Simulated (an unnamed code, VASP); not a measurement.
# W (S5(210) boundary in bcc W) in two plane-wave programs, part 2 of 2

Aim: how closely do two programs agree when they are given the same cell, functional and k mesh? Of the first pair: The structure shown is the start of the unnamed-code relaxation below; VASP solves that cell, so the two are compared at the walk's first step.

VASP 6.6.1 and the unnamed code.

So far: Starting point; the unnamed code: relaxation, PBE.

## (3) VASP: single point, PBE, start cell, pair 1

Level of this step: PBE; plane waves and PAW (W) (VASP).

The same cell, functional, mesh and smearing now go to VASP, with its own data sets.

Lines of VASP's logs that name or quote its potential files are left out.

INCAR

```
SYSTEM = W
PREC = Accurate
ENCUT = 520
EDIFF = 1E-06
NELM = 120
ISMEAR = -1
SIGMA = 0.1
LREAL = .FALSE.
ALGO = Normal
GGA = PE
NBANDS = 100
LASPH = .TRUE.
LORBIT = 11
LWAVE = .FALSE.
LCHARG = .FALSE.
ISIF = 2
GGA_COMPAT = .FALSE.
KPAR = 4
```

POSCAR

```
W
1.0
    7.0767079352      0.0000000000      0.0000000000
    0.0000000000      3.1648000000      0.0000000000
    0.0000000000      0.0000000000     30.1071114245
W
27
Direct
    0.3999999754      0.0000000000      0.1660737202
    0.7000000629      0.5000000000      0.1895788314
    0.0000000092      0.0000000000      0.2130839425
    0.2999999462      0.5000000000      0.2365890204
    0.6000000338      0.0000000000      0.2600941316
    0.8999999800      0.5000000000      0.2835992427
    0.2000000584      0.0000000000      0.3071043538
    0.5000000046      0.5000000000      0.3306094650
    0.7999999508      0.0000000000      0.3541145429
    0.1000000292      0.5000000000      0.3776196540
    0.3999999754      0.0000000000      0.4011247652
    0.7000000629      0.5000000000      0.4246298763
    0.0000000000      0.0000000000      0.4481349874
    0.3999999754      0.0000000000      0.4951451765
    0.1000000292      0.5000000000      0.5186502876
    0.7999999508      0.0000000000      0.5421553988
    0.5000000046      0.5000000000      0.5656604767
    0.2000000584      0.0000000000      0.5891655878
    0.8999999800      0.5000000000      0.6126706990
    0.6000000338      0.0000000000      0.6361758101
    0.2999999462      0.5000000000      0.6596809212
    0.0000000092      0.0000000000      0.6831859991
    0.7000000629      0.5000000000      0.7066911103
    0.3999999754      0.0000000000      0.7301962214
    0.1000000292      0.5000000000      0.7537013326
    0.7999999508      0.0000000000      0.7772064437
    0.5000000046      0.5000000000      0.8007115216
```

KPOINTS

```
Automatic mesh
0
Gamma
4 7 1
0 0 0
```

Potentials, in the order of the species: W (PBE family, release 64).

Launch:

```sh
$ mpirun -np 4 vasp_std
```

Numbers of over 12 decimals in the logs are rounded to 6 here.

The log of the run:

```text
[banner, memory and clock lines left out]
running    4 mpi-ranks, on    1 nodes
 distrk:  each k-point on    1 cores,    4 groups
 distr:  one band on    1 cores,    1 groups

 POSCAR found type information on POSCAR W
 POSCAR found :  1 types and      27 ions
|                                                                             |
|               ----> ADVICE to this user running VASP <----                  |
|                                                                             |
|     You have a (more or less) 'large supercell' and for larger cells it     |
|     might be more efficient to use real-space projection operators.         |
|     Therefore, try LREAL= Auto in the INCAR file.                           |
|     Mind: For very accurate calculation, you might also keep the            |
|     reciprocal projection scheme (i.e. LREAL=.FALSE.).                      |
|                                                                             |

 LDA part: xc-table for (Slater+PW92), standard interpolation
 POSCAR, INCAR and KPOINTS ok, starting setup
 FFT: planning ... GRIDC
 FFT: planning ... GRID_SOFT
 FFT: planning ... GRID
 WAVECAR not read
 entering main loop
       N       E                     dE             d eps       ncg     rms          rms(c)
DAV:   1     0.738066868470E+03    0.73807E+03   -0.67138E+04  2400   0.139E+03
DAV:   2    -0.241092330666E+03   -0.97916E+03   -0.92231E+03  2944   0.326E+02
DAV:   3    -0.350989366903E+03   -0.10990E+03   -0.10542E+03  3708   0.858E+01
DAV:   4    -0.357984103324E+03   -0.69947E+01   -0.67130E+01  3664   0.189E+01
DAV:   5    -0.358435977781E+03   -0.45187E+00   -0.43299E+00  3864   0.415E+00    0.966E+01
DAV:   6    -0.433211749293E+03   -0.74776E+02   -0.45258E+02  4760   0.536E+01    0.592E+01
DAV:   7    -0.972174478861E+03   -0.53896E+03   -0.92894E+03  4600   0.186E+02    0.930E+01
DAV:   8    -0.468336578520E+03    0.50384E+03   -0.15367E+03  3496   0.115E+02    0.488E+01
DAV:   9    -0.431513126678E+03    0.36823E+02   -0.13380E+03  4368   0.860E+01    0.492E+01
DAV:  10    -0.328634337283E+03    0.10288E+03   -0.99433E+02  4224   0.817E+01    0.233E+01
DAV:  11    -0.339847770379E+03   -0.11213E+02   -0.30057E+02  4040   0.402E+01    0.159E+01
DAV:  12    -0.339962739557E+03   -0.11497E+00   -0.39486E+01  3848   0.160E+01    0.136E+01
DAV:  13    -0.339537231185E+03    0.42551E+00   -0.77057E+00  3496   0.774E+00    0.123E+01
DAV:  14    -0.339284427964E+03    0.25280E+00   -0.22813E+00  3704   0.403E+00    0.113E+01
[...]
DAV:  32    -0.336339672975E+03   -0.11832E-03   -0.14296E-04  3264   0.429E-02    0.510E-02
DAV:  33    -0.336339775294E+03   -0.10232E-03   -0.53380E-05  3424   0.189E-02    0.280E-02
DAV:  34    -0.336339802777E+03   -0.27484E-04   -0.74917E-05  3560   0.208E-02    0.208E-02
DAV:  35    -0.336339821732E+03   -0.18955E-04   -0.22688E-05  3176   0.124E-02    0.123E-02
DAV:  36    -0.336339829444E+03   -0.77128E-05   -0.86028E-06  2480   0.949E-03    0.829E-03
DAV:  37    -0.336339833483E+03   -0.40389E-05   -0.41156E-06  2272   0.506E-03    0.846E-03
DAV:  38    -0.336339834602E+03   -0.11191E-05   -0.95384E-07  1664   0.305E-03    0.830E-03
DAV:  39    -0.336339835450E+03   -0.84756E-06   -0.76561E-07  1640   0.219E-03
   1 F= -.33633984E+03 E0= -.33600886E+03  d E =-.661961E+00
```

Parts of OUTCAR (step 3):

```text
ion  position               nearest neighbor table
   1  0.400  0.000  0.166-   4 2.74   4 2.74   2 2.74   2 2.74   3 3.16   5 3.16
   2  0.700  0.500  0.190-   5 2.74   5 2.74   3 2.74   3 2.74   1 2.74   1 2.74   6 3.16   4 3.16

  LATTYP: Found a simple orthorhombic cell.
 ALAT       =     3.1648000000
 B/A-ratio  =     2.2360679775
 C/A-ratio  =     9.5131166028

 Subroutine GETGRP returns: Found  2 space group operations
 (whereof  2 operations were pure point group operations)

The static configuration has the point symmetry C_1h.

 Found     12 irreducible k-points:

   k-points           NKPTS =     12   k-points in BZ     NKDIM =     12   number of bands    NBANDS=    100

   dimension x,y,z NGX =    54 NGY =   24 NGZ =  224
   dimension x,y,z NGXF=   108 NGYF=   48 NGZF=  448

   ENCUT  =  520.0 eV  38.22 Ry    6.18 a.u.  13.16  5.88 55.98*2*pi/ulx,y,z

   NELECT =     162.0000    total number of electrons

 k-points in reciprocal lattice and weights: Automatic mesh
   0.00000000  0.00000000  0.00000000       0.036
   0.25000000  0.00000000  0.00000000       0.071
   0.50000000  0.00000000  0.00000000       0.036
   0.00000000  0.14285714  0.00000000       0.071
   0.25000000  0.14285714  0.00000000       0.143
   0.50000000  0.14285714  0.00000000       0.071
   0.00000000  0.28571429  0.00000000       0.071
   0.25000000  0.28571429  0.00000000       0.143
   0.50000000  0.28571429  0.00000000       0.071
   0.00000000  0.42857143  0.00000000       0.071
   0.25000000  0.42857143  0.00000000       0.143
   0.50000000  0.42857143  0.00000000       0.071

 average (electrostatic) potential at core
       1 -42.3571       2 -42.3482       3 -42.2615       4 -42.2893       5 -42.3820
       6 -42.2552       7 -42.3000       8 -42.2039       9 -42.2638      10 -42.1245
      11 -42.1707      12 -42.3477      13 -42.0388      14 -42.2567      15 -42.0623
      16 -42.2706      17 -42.1503      18 -42.2804      19 -42.2252      20 -42.2989
      21 -42.2676      22 -42.2903      23 -42.3660      24 -42.3128      25 -42.2380
      26 -42.3656      27 -42.3493

 E-fermi :   3.3797

 k-point     1 :       0.0000    0.0000    0.0000
  band No.  band energies     occupation
    ...
     81       3.1217      1.85920
     82       3.1424      1.82948
     83       3.2818      1.45389
     84       3.3961      0.91815
     85       3.4297      0.75499
     86       3.5351      0.34908
     87       3.6318      0.14878
     88       3.6479      0.12813
     89       3.7700      0.03958
     90       3.8111      0.02641
    ...

 k-point     2 :       0.2500    0.0000    0.0000
  band No.  band energies     occupation
    ...
     78       3.1016      1.88326
     79       3.2077      1.69635
     80       3.2751      1.47986
     81       3.3830      0.98368
     82       3.3991      0.90334
     83       3.5256      0.37725
     84       3.5403      0.33438
     85       3.5780      0.24195
     86       3.6243      0.15947
     87       3.6339      0.14599
    ...

 k-point     3 :       0.5000    0.0000    0.0000
  band No.  band energies     occupation
    ...
     77       3.2716      1.49351
     78       3.3499      1.14808
     79       3.4009      0.89456
     80       3.4148      0.82610
     81       3.4702      0.57608
     82       3.5797      0.23837
     83       3.5917      0.21434
     84       3.6755      0.09873
     85       3.8070      0.02751
     86       3.9023      0.01069
    ...

  Total      -24.0446432    -28.5434323    -19.4708966      0.0000000      0.0000000      0.9926161
  in kB      -57.1323763    -67.8219303    -46.2647160      0.0000000      0.0000000      2.3585509
  external PRESSURE =     -57.0730075 kB  Pullay stress =       0.0000000 kB

  energy-cutoff  :      520.00
  volume of cell :      674.29
      direct lattice vectors                 reciprocal lattice vectors
     7.076707935  0.000000000  0.000000000     0.141308644  0.000000000  0.000000000
     0.000000000  3.164800000  0.000000000     0.000000000  0.315975733  0.000000000
     0.000000000  0.000000000 30.107111425     0.000000000  0.000000000  0.033214744

 POSITION                                       TOTAL-FORCE (eV/Angst)
 -----------------------------------------------------------------------------------
      2.83068      0.00000      5.00000         0.799429      0.000000      2.007785
      4.95370      1.58240      5.70767        -0.944610      0.000000      0.343019
      0.00000      0.00000      6.41534        -0.178967      0.000000     -0.170907
      2.12301      1.58240      7.12301         0.061082      0.000000     -1.264543
      4.24603      0.00000      7.83068         0.157237      0.000000     -0.610303
      6.36904      1.58240      8.53835         0.108682      0.000000     -0.520932
      1.41534      0.00000      9.24602        -0.024645      0.000000      0.044431
      3.53835      1.58240      9.95370        -0.064812      0.000000      0.185033
      5.66137      0.00000     10.66137         0.008061      0.000000      0.246119
      0.70767      1.58240     11.36904         0.120129      0.000000      0.064889
      2.83068      0.00000     12.07671        -0.195170      0.000000      0.757451
      4.95370      1.58240     12.78438        -0.869869      0.000000      1.662930
      0.00000      0.00000     13.49205         0.725717      0.000000     -0.411152
      2.83068      0.00000     14.90739         0.482377      0.000000     -0.896935
      0.70767      1.58240     15.61506        -0.027849      0.000000     -0.115637
      5.66137      0.00000     16.32273        -0.191340      0.000000     -0.624029
      3.53835      1.58240     17.03040         0.269568      0.000000     -0.519424
      1.41534      0.00000     17.73807        -0.101782      0.000000     -0.005731
      6.36904      1.58240     18.44575        -0.135310      0.000000     -0.216960
      4.24603      0.00000     19.15342        -0.156156      0.000000     -0.110109
      2.12301      1.58240     19.86109         0.178768      0.000000     -0.077091
      0.00000      0.00000     20.56876         0.077305      0.000000      0.363105
      4.95370      1.58240     21.27643         0.181636      0.000000      0.680898
      2.83068      0.00000     21.98410         0.037684      0.000000      1.264099
      0.70767      1.58240     22.69177        -0.197158      0.000000      0.251000
      5.66137      0.00000     23.39944        -0.918486      0.000000     -0.349436
      3.53835      1.58240     24.10711         0.798480      0.000000     -1.977574
 -----------------------------------------------------------------------------------
    total drift:                               -0.000005     -0.000000      0.000182

  FREE ENERGIE OF THE ION-ELECTRON SYSTEM (eV)
  ---------------------------------------------------
  free  energy   TOTEN  =      -336.3398354500 eV

  energy  without entropy=     -335.6778748647  energy(sigma->0) =     -336.00885516

 total charge
# of ion       s       p       d       tot
------------------------------------------
    1        0.655   0.349   3.985   4.989
    2        0.663   0.553   4.000   5.216
    3        0.662   0.561   4.034   5.257
    4        0.688   0.685   4.148   5.520
    5        0.675   0.705   4.159   5.540
    6        0.675   0.703   4.179   5.557
    7        0.679   0.710   4.164   5.552
    8        0.672   0.703   4.189   5.564
    9        0.677   0.711   4.164   5.553
   10        0.693   0.693   4.154   5.540
   11        0.671   0.623   4.071   5.365
   12        0.642   0.574   4.017   5.233
   13        0.664   0.596   4.055   5.314
   14        0.635   0.519   3.954   5.109
   15        0.700   0.673   4.147   5.520
   16        0.648   0.588   4.046   5.281
   17        0.688   0.694   4.157   5.538
   18        0.680   0.708   4.162   5.550
   19        0.674   0.711   4.176   5.561
   20        0.677   0.713   4.166   5.555
   21        0.676   0.709   4.177   5.563
   22        0.676   0.707   4.168   5.552
   23        0.675   0.704   4.165   5.544
   24        0.689   0.686   4.142   5.516
   25        0.661   0.560   4.040   5.260
   26        0.663   0.553   3.998   5.214
   27        0.655   0.348   3.988   4.991
--------------------------------------------------
tot         18.115  17.038 110.803 145.956

[... 3 further parts left out ...]
```

The data set W keeps the semicore shell frozen, which is cheaper and a little less accurate.

## (4) Differences

Known differences besides the potentials themselves: the data sets hold 378 valence electrons in the unnamed code (on its PAW soft_1 files) and 162 in VASP; the cutoff is 420 eV in the unnamed code and 520 eV in VASP. Total energies have different zeros and are not compared.

Forces on 7 of the 27 atoms, those with the largest forces and the largest differences (eV/Å; atoms numbered as in POSCAR):

| atom | unnamed code x, y, z | VASP x, y, z |
| --- | --- | --- |
| W1 | 0.705, 0.000, 1.790 | 0.799, 0.000, 2.008 |
| W2 | -0.880, 0.000, 0.170 | -0.945, 0.000, 0.343 |
| W4 | 0.058, 0.000, -1.255 | 0.061, 0.000, -1.265 |
| W12 | -0.929, 0.000, 1.820 | -0.870, 0.000, 1.663 |
| W14 | 0.575, 0.000, -1.031 | 0.482, 0.000, -0.897 |
| W24 | 0.034, 0.000, 1.252 | 0.038, 0.000, 1.264 |
| W27 | 0.703, 0.000, -1.759 | 0.798, 0.000, -1.978 |

The forces differ by 63 meV/Å r.m.s., which is 11.9 % of the r.m.s. force of 0.530 eV/Å (both taken over all components).

## (5) the unnamed code: relaxation, PBE

This run makes the geometry at which the two programs are then compared.

The structure compared here is the end of the unnamed-code relaxation.

This is the run of step 2 again, met here at its other cell.

## (6) VASP: single point, PBE, relaxed atoms in a fixed cell, pair 2

The same cell, functional, mesh and smearing now go to VASP, with its own data sets.

INCAR is that of step 3.

POSCAR

```
W
1.0
    7.0767079352      0.0000000000      0.0000000000
    0.0000000000      3.1648000000      0.0000000000
    0.0000000000      0.0000000000     30.1071114245
W
27
Direct
    0.3999999999      0.0000000000      0.1660737202
    0.6999999999      0.5000000000      0.1895788245
    0.9999999999      0.0000000000      0.2130839288
    0.2999999999      0.5000000000      0.2365890331
    0.6000000000      0.0000000000      0.2600941373
    0.8994208441      0.5000000000      0.2830615324
    0.2010580939      0.0000000000      0.3066896324
    0.5020571281      0.5000000000      0.3317217968
    0.7976987780      0.0000000000      0.3562896404
    0.0993381400      0.5000000000      0.3754798635
    0.4052798999      0.0000000000      0.4019721302
    0.7007723645      0.5000000000      0.4332779080
    0.0347102506      0.0000000000      0.4446754197
    0.3911552298      0.0000000000      0.4873088320
    0.0671883872      0.5000000000      0.5139100105
    0.7611047048      0.0000000000      0.5307087010
    0.4674884566      0.5000000000      0.5583420362
    0.1658013262      0.0000000000      0.5828489322
    0.8638473703      0.5000000000      0.6046886378
    0.5663047349      0.0000000000      0.6285092350
    0.2667315704      0.5000000000      0.6530358689
    0.9659781973      0.0000000000      0.6766849714
    0.6669358929      0.5000000000      0.6993817164
    0.3635952439      0.0000000000      0.7243861100
    0.0603790667      0.5000000000      0.7477984375
    0.7599988799      0.0000000000      0.7693780332
    0.4739651969      0.5000000000      0.7887955714
```

KPOINTS is that of step 3.

Launch:

```sh
$ mpirun -np 4 vasp_std
```

The log of the run:

```text
[banner, memory and clock lines left out]
running    4 mpi-ranks, on    1 nodes
[...]
[... a notice as in an earlier step ...]

 LDA part: xc-table for (Slater+PW92), standard interpolation
 POSCAR, INCAR and KPOINTS ok, starting setup
[...]
entering main loop
       N       E                     dE             d eps       ncg     rms          rms(c)
DAV:   1     0.747089525916E+03    0.74709E+03   -0.67241E+04  2400   0.139E+03
DAV:   2    -0.238200050911E+03   -0.98529E+03   -0.92534E+03  2912   0.328E+02
DAV:   3    -0.351264686598E+03   -0.11306E+03   -0.10828E+03  3644   0.870E+01
DAV:   4    -0.358715080616E+03   -0.74504E+01   -0.71759E+01  3720   0.197E+01
[...]
DAV:  38    -0.337391582182E+03   -0.43646E-05   -0.11023E-06  1776   0.331E-03    0.629E-03
DAV:  39    -0.337391584816E+03   -0.26338E-05   -0.70115E-07  1752   0.186E-03    0.692E-03
DAV:  40    -0.337391585230E+03   -0.41433E-06   -0.82820E-07  1656   0.232E-03
   1 F= -.33739159E+03 E0= -.33708408E+03  d E =-.615007E+00
```

OUTCAR, selected parts (step 6):

```text
  Total      -21.6275303    -22.8776717    -13.1378964      0.0000000      0.0000000     -0.1805839
  in kB      -51.3890845    -54.3595402    -31.2169007      0.0000000      0.0000000     -0.4290847
  external PRESSURE =     -45.6551751 kB  Pullay stress =       0.0000000 kB

 POSITION                                       TOTAL-FORCE (eV/Angst)
 -----------------------------------------------------------------------------------
      2.83068      0.00000      5.00000         0.844689      0.000000      2.007991
      4.95370      1.58240      5.70767        -0.979937      0.000000      0.285903
      7.07671      0.00000      6.41534        -0.217405      0.000000     -0.174176
      2.12301      1.58240      7.12301         0.157715      0.000000     -1.257875
      4.24602      0.00000      7.83068         0.191292      0.000000     -0.363702
      6.36494      1.58240      8.52217         0.007539      0.000000     -0.052107
      1.42283      0.00000      9.23354        -0.002323      0.000000      0.004221
      3.55291      1.58240      9.98719         0.022088      0.000000      0.025811
      5.64508      0.00000     10.72685        -0.001106      0.000000     -0.000813
      0.70299      1.58240     11.30461        -0.033523      0.000000      0.023157
      2.86805      0.00000     12.10222         0.040594      0.000000      0.094952
      4.95916      1.58240     13.04475        -0.023796      0.000000     -0.097423
      0.24563      0.00000     13.38789         0.028888      0.000000      0.024877
      2.76809      0.00000     14.67146        -0.004334      0.000000     -0.055130
[...]
-----------------------------------------------------------------------------------
    total drift:                                0.000257      0.000000      0.000590

  FREE ENERGIE OF THE ION-ELECTRON SYSTEM (eV)
  ---------------------------------------------------
  free  energy   TOTEN  =      -337.3915852304 eV

  energy  without entropy=     -336.7765778036  energy(sigma->0) =     -337.08408152

[... 2 parts as in an earlier step ...]

[... 1 further part left out ...]
[key lines of the parts left out:]
E-fermi :   3.3763
```

## (7) Comparison

What differs besides the data sets and the points named for the pairs above, as far as they apply: the data sets hold 378 valence electrons in the unnamed code (on its PAW soft_1 files) and 162 in VASP. Total energies have different zeros and are not compared.

Forces on 7 of the 27 atoms, those with the largest forces and the largest differences (eV/Å; atoms numbered as in POSCAR):

| atom | unnamed code x, y, z | VASP x, y, z |
| --- | --- | --- |
| W1 | 0.750, 0.000, 1.791 | 0.845, 0.000, 2.008 |
| W2 | -0.913, 0.000, 0.108 | -0.980, 0.000, 0.286 |
| W3 | -0.162, 0.000, -0.332 | -0.217, 0.000, -0.174 |
| W4 | 0.156, 0.000, -1.252 | 0.158, 0.000, -1.258 |
| W5 | 0.171, 0.000, -0.325 | 0.191, 0.000, -0.364 |
| W26 | -0.010, 0.000, -0.006 | -0.144, 0.000, -0.166 |
| W27 | 0.007, 0.000, -0.003 | 0.132, 0.000, -0.315 |

The forces differ by 68 meV/Å r.m.s., which is 21.7 % of the r.m.s. force of 0.312 eV/Å (both taken over all components).

## (8) What came out

```yaml
r_m_s_force_difference_single_point_pbe_start_cell_pair_1: 12 % of the r.m.s. force
r_m_s_force_difference_single_point_pbe_relaxed_atoms_in_a_fixed_cell_pair_2: 22 % of the r.m.s. force
```

**Reading.** The r.m.s. force difference is 22 % of the r.m.s. force (single point, PBE, relaxed atoms in a fixed cell, pair 2), beyond the 3 % picked in this series as the mark of a large difference. The data sets hold unlike numbers of valence electrons (378 in the unnamed code and 162 in VASP), so part of the differences may come from the potentials. What causes the difference of the single point, PBE, start cell, pair 1 pair stays open here. What causes the difference of the single point, PBE, relaxed atoms in a fixed cell, pair 2 pair stays open here. Such differences can come from data sets, numerical settings and the points named under the comparisons, not from the functional's error against experiment.

[Lines on the potential files, build, host, timing and source positions are cut from VASP's logs without a mark.]

[Logs are printed without paths, hosts, clocks, repeated set-up lines and the standing remarks that a program may print on its own settings, such as how far it seeks lower states.]

[Hosts, paths, dates, database ids (printed as entryN), source tags and the programs' standing remarks are cut or masked in the printed files.]

[VASP runs that did not converge can be left out without a line of their own.]
